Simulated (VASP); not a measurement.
Input:

```
Tc
1.0
    1.37246    -2.37717     0.00000
    1.37246     2.37717     0.00000
    0.00000     0.00000     4.39742
Tc
2
Direct
  0.33333   0.66667   0.25000
  0.66667   0.33333   0.75000
```

Method: PBE GGA, VASP's PBE PAW potentials (set 64) (plane waves; VASP). Settings: 480 eV cut-off, 14×14×8 Γ-centred mesh, first-order Methfessel-Paxton smearing of 0.10 eV, potentials Tc_pv.

Each relaxation starts from this cell; other phases were not tried. The starting cell is not at zero pressure: with this method it is already under about 0.8 GPa, and the volume changes count from there.

Problem. The cell is relaxed at 1 GPa. What happens?

Solution. The volume per atom goes from 14.35 to 14.34 Å³ (-0.1 %), and the cell becomes a = b = 2.744 Å, c = 4.396 Å, α = β = 90.00°, γ = 120.00°, space group P6_3/mmc.

Problem. The cell is relaxed at 5 GPa. What happens?

Solution. The volume per atom goes from 14.35 to 14.16 Å³ (-1.3 %), and the cell becomes a = b = 2.733 Å, c = 4.378 Å, α = β = 90.00°, γ = 120.00°, space group P6_3/mmc.

Failed runs are left out, and for metals the shear rows, which the mesh's noise covers.

The compound is Tc in the hcp structure.
